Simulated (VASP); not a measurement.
Method: PBE GGA, VASP's PBE PAW potentials (set 64) (plane waves; VASP).

Input for VASP

**INCAR**
```
ALGO = Normal
EDIFF = 1E-6
ENCUT = 400
GGA = PE
ISIF = 2
ISMEAR = 0
KGAMMA = .True.
KSPACING = 0.2
LASPH = .True.
LCHARG = .False.
LMAXMIX = 6
LREAL = .False.
LWAVE = .False.
NELM = 100
PREC = Accurate
SIGMA = 0.05
SYSTEM = HgTe
```

POSCAR:
```
HgTe
1
    0.0000000000     3.2300000000     3.2300000000
    3.2300000000     0.0000000000     3.2300000000
    3.2300000000     3.2300000000     0.0000000000
Hg Te
1 1
Direct
  0.0000000000   0.0000000000   0.0000000000
  0.2500000000   0.2500000000   0.2500000000
```

POTCAR, in this order: Hg Te (PBE.64 set). Program: vasp_std.

The run wrote:

**OSZICAR**
```
       N       E                     dE             d eps       ncg     rms          rms(c)
DAV:   1     0.941252857104E+02    0.94125E+02   -0.70850E+03   910   0.965E+02
DAV:   2    -0.249165457063E+00   -0.94374E+02   -0.90862E+02  1005   0.249E+02
DAV:   3    -0.375619807528E+01   -0.35070E+01   -0.34969E+01  1095   0.501E+01
DAV:   4    -0.379375665886E+01   -0.37559E-01   -0.37419E-01  1267   0.455E+00
DAV:   5    -0.379386957650E+01   -0.11292E-03   -0.11292E-03  1080   0.224E-01    0.801E+00
DAV:   6    -0.358930345326E+01    0.20457E+00   -0.50103E-01  1035   0.105E+01    0.628E+00
DAV:   7    -0.358221893995E+01    0.70845E-02   -0.11607E-01  1030   0.270E+00    0.224E+00
DAV:   8    -0.358131635311E+01    0.90259E-03   -0.12429E-02   935   0.151E+00    0.622E-01
DAV:   9    -0.358134825376E+01   -0.31901E-04   -0.86579E-04  1095   0.373E-01    0.150E-01
DAV:  10    -0.358137658940E+01   -0.28336E-04   -0.95848E-05  1029   0.973E-02    0.547E-02
DAV:  11    -0.358139281555E+01   -0.16226E-04   -0.45836E-05   985   0.620E-02    0.451E-02
DAV:  12    -0.358139036005E+01    0.24555E-05   -0.59145E-06  1050   0.263E-02    0.218E-02
DAV:  13    -0.358139017699E+01    0.18306E-06   -0.66088E-07   650   0.493E-03
   1 F= -.35813902E+01 E0= -.35813373E+01  d E =-.105833E-03
```

OUTCAR:
```
------------------------ aborting loop because EDIFF is reached ----------------------------------------
  FORCE on cell =-STRESS in cart. coord.  units (eV):
  Direction    XX          YY          ZZ          XY          YZ          ZX
  --------------------------------------------------------------------------------------
  Total        1.6013917      1.6013917      1.6013917     -0.0000000      0.0000000      0.0000000
  in kB       38.0689231     38.0689231     38.0689231     -0.0000000      0.0000000      0.0000000
  external PRESSURE =      38.0689231 kB  Pullay stress =       0.0000000 kB
  volume of cell :       67.40
      direct lattice vectors                 reciprocal lattice vectors
     0.000000000  3.230000000  3.230000000    -0.154798762  0.154798762  0.154798762
     3.230000000  0.000000000  3.230000000     0.154798762 -0.154798762  0.154798762
     3.230000000  3.230000000  0.000000000     0.154798762  0.154798762 -0.154798762
 POSITION                                       TOTAL-FORCE (eV/Angst)
 -----------------------------------------------------------------------------------
      0.00000      0.00000      0.00000        -0.000000     -0.000000     -0.000000
      1.61500      1.61500      1.61500         0.000000      0.000000      0.000000
 -----------------------------------------------------------------------------------
    total drift:                                0.000000      0.000000      0.000000
  FREE ENERGIE OF THE ION-ELECTRON SYSTEM (eV)
  ---------------------------------------------------
  free  energy   TOTEN  =        -3.5813901770 eV

  energy  without entropy=       -3.5812843439  energy(sigma->0) =       -3.58133726
```
(Selected blocks of OUTCAR.)

**OUTCAR**
```
 val. band max:        3.1174639890   @ k =   0.0000   0.0000   0.0000

 cond. band min:       3.7191184996   @ k =   0.1111   0.0000   0.0000


 Fermi energy:         3.1326947907

 k-point     1 :       0.0000    0.0000    0.0000
  band No.  band energies     occupation
      1      -8.8832      2.00000
      2      -4.2474      2.00000
      3      -4.2474      2.00000
      4      -4.2474      2.00000
      5      -3.7151      2.00000
      6      -3.7151      2.00000
      7       2.3964      2.00000
      8       3.1175      1.33338
      9       3.1175      1.33338
     10       3.1175      1.33338
     11       7.3438      0.00000
     12       7.3438      0.00000
     13       7.3438      0.00000

 k-point     2 :       0.1111    0.0000    0.0000
  band No.  band energies     occupation
      1      -8.8216      2.00000
      2      -4.2301      2.00000
      3      -4.2301      2.00000
      4      -4.2252      2.00000
      5      -3.7170      2.00000
      6      -3.7170      2.00000
      7       1.4311      2.00000
      8       2.9756      1.99999
      9       2.9756      1.99999
     10       3.7191      0.00000
     11       7.2606      0.00000
     12       7.5327      0.00000
     13       7.5327      0.00000

 k-point     3 :       0.2222    0.0000    0.0000
  band No.  band energies     occupation
      1      -8.6593      2.00000
      2      -4.1889      2.00000
      3      -4.1889      2.00000
      4      -4.1314      2.00000
      5      -3.7175      2.00000
      6      -3.7175      2.00000
      7       0.0743      2.00000
      8       2.6566      2.00000
      9       2.6566      2.00000
     10       3.9940      0.00000
     11       7.7840      0.00000
     12       7.9026      0.00000
     13       7.9026      0.00000

 k-point     4 :       0.3333    0.0000    0.0000
  band No.  band energies     occupation
      1      -8.4634      2.00000
      2      -4.1482      2.00000
      3      -4.1482      2.00000
...
```

Unless said otherwise, spin-orbit coupling is left out, though it shifts the bands of the heavy elements here.

The compound is HgTe in the zinc blende structure. The cell was not relaxed at this level. The run is gapless: the threefold level at Γ (bands 8 to 10) is only partly filled. The printed "val. band max" and "cond. band min" therefore don't bound a band gap: the second is only the lowest empty level at the other points of the k-mesh. The run is one of a series of settings (KGAMMA = .TRUE., KSPACING = 0.2, KPOINTS file removed against the base run), some of them coarse on purpose.
